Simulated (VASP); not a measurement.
Crystal: Cu2Mo.

```
Cu Mo
1.0
     2.02311   -2.94520    0.00000
     2.02311    2.94520    0.00000
     0.00000    0.00000    4.30461
Cu Mo
2 1
Direct
  0.50000 0.50000 0.50000
  0.50000 0.50000 0.00000
  0.00000 0.00000 0.00000
```

The cell was built by a generator and needn't be a form met in nature.

```yaml
Program: VASP 6.6.1
Task: relaxation of cell and atoms
Functional: PBE
Potentials_or_basis: VASP PAW PBE potentials, release 64 (Cu, Mo_sv)
Cutoff: 520 eV
k_mesh: 6 × 6 × 5
Occupations: gaussian, width 0.15 eV
Spin: no spin polarisation
```

At the start: pressure 24.4 GPa; volume 17.10 Å³/atom.

Problem. How do energy, volume and symmetry change on relaxing?

Solution. Over 16 steps the energy falls by 863.6 meV/atom and the volume is 17.33 Å³/atom (+1.3 %); space group P4/mmm (No. 123, to 0.05 Å).

The path:
```csv
step,energy change (eV),largest force (eV/Å),pressure (GPa),volume (Å³)
1,0.0000,0.0000,24.37,51.30
2,-1.2895,0.0000,-16.00,69.59
3,-1.9548,0.0000,-9.24,60.75
4,-1.9574,0.0000,-7.86,60.44
5,-2.5008,0.0000,0.37,54.43
6,-2.5628,0.0000,-1.70,54.17
7,-2.5753,0.0000,-1.48,53.65
8,-2.5741,0.0000,0.11,52.60
9,-2.5789,0.0000,-1.08,53.30
10,-2.5794,0.0000,-2.53,53.16
11,-2.5781,0.0000,0.96,52.88
12,-2.5801,0.0000,-3.37,53.63
13,-2.5852,0.0000,-1.48,53.27
14,-2.5901,0.0000,-0.66,52.43
15,-2.5907,0.0000,-0.77,52.61
16,-2.5908,0.0000,0.30,51.99
```

Final structure:
```
CELL_PARAMETERS angstrom
2.39513 -2.40259 0.00000
2.39513 2.40259 0.00000
0.00000 0.00000 4.51714
ATOMIC_POSITIONS crystal
Cu 0.50000 0.50000 0.50000
Cu 0.50000 0.50000 0.00000
Mo 0.00000 0.00000 0.00000
```

Time and hardware: the PBE cell relaxation behind this (3 atoms in its input) took 3.5 min of wall time on one MPI rank of Intel Xeon Platinum 8259CL (Skylake/Cascade Lake). Command: `mpirun -np 1 vasp_std > vasp.out`. The host was shared with other jobs, which can slow a run.
